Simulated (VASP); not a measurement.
Here is the system:

```
CELL_PARAMETERS angstrom
      0.00000     3.27276     3.27276
      3.27276     0.00000     3.27276
      3.27276     3.27276     0.00000
ATOMIC_POSITIONS crystal
  Cd 0.00000 0.00000 0.00000
  Te 0.25000 0.25000 0.25000
```

Calculation: r2SCAN meta-GGA, VASP's PBE PAW potentials (set 64) (plane waves; VASP). Run with 480 eV cut-off, 8×8×8 Γ-centred mesh, Gaussian smearing of 0.050 eV, potentials Cd Te.

Unless said otherwise, spin-orbit coupling is left out, though it shifts the bands of the heavy elements here.

Each row applies one change to this cell, which was relaxed at other settings and keeps the small stress of the first row; at a fixed cut-off the stress holds a Pulay part, so it need not integrate to ΔE exactly. Stress is in GPa, positive when the cell is compressed; gaps are those on the k-mesh, and 0.00 means metallic.

```
change                             ΔE (meV/atom)    σxx    σyy    σzz  largest shear component, with its sign (GPa)  gap (eV)
---------------------------------  -------------  -----  -----  -----  --------------------------------------------  --------
none                                         0.0   0.32   0.32   0.32                                          0.00      1.18
uniaxial strain of +0.5 % along z           -0.2   0.14   0.14   0.05                                          0.00      1.15
uniaxial strain of -0.5 % along z            0.5   0.50   0.50   0.58                                          0.00      1.18
uniaxial strain of +1.0 % along z           -0.2  -0.04  -0.04  -0.21                                          0.00      1.13
uniaxial strain of -1.0 % along z            1.3   0.69   0.69   0.85                                          0.00      1.19
uniaxial strain of +1.5 % along z            0.2  -0.21  -0.21  -0.47                                          0.00      1.11
uniaxial strain of -1.5 % along z            2.4   0.88   0.88   1.12                                          0.00      1.19
uniaxial strain of +2.0 % along z            0.8  -0.37  -0.37  -0.72                                          0.00      1.09
uniaxial strain of -2.0 % along z            3.8   1.09   1.09   1.39                                          0.00      1.20
uniaxial strain of +2.5 % along z            1.7  -0.52  -0.52  -0.98                                          0.00      1.07
uniaxial strain of -2.5 % along z              ?      ?      ?      ?                                             ?         ?
uniaxial strain of +3.0 % along z              ?      ?      ?      ?                                             ?         ?
uniaxial strain of -3.0 % along z            7.5   1.51   1.51   1.95                                          0.00      1.21
```

**Question.** Fill in the missing entries.

**Answer.** 
- uniaxial strain of +3.0 % along z, ΔE (meV/atom): 2.9
- uniaxial strain of +3.0 % along z, σxx: -0.67
- uniaxial strain of +3.0 % along z, σyy: -0.67
- uniaxial strain of +3.0 % along z, σzz: -1.22
- uniaxial strain of +3.0 % along z, largest shear component, with its sign (GPa): 0.00
- uniaxial strain of +3.0 % along z, gap (eV): 1.04
- uniaxial strain of -2.5 % along z, ΔE (meV/atom): 5.5
- uniaxial strain of -2.5 % along z, σxx: 1.30
- uniaxial strain of -2.5 % along z, σyy: 1.30
- uniaxial strain of -2.5 % along z, σzz: 1.67
- uniaxial strain of -2.5 % along z, largest shear component, with its sign (GPa): 0.00
- uniaxial strain of -2.5 % along z, gap (eV): 1.20

Failed runs are left out, and for metals the shear rows, which the mesh's noise covers.

The compound is CdTe in the zinc blende structure.
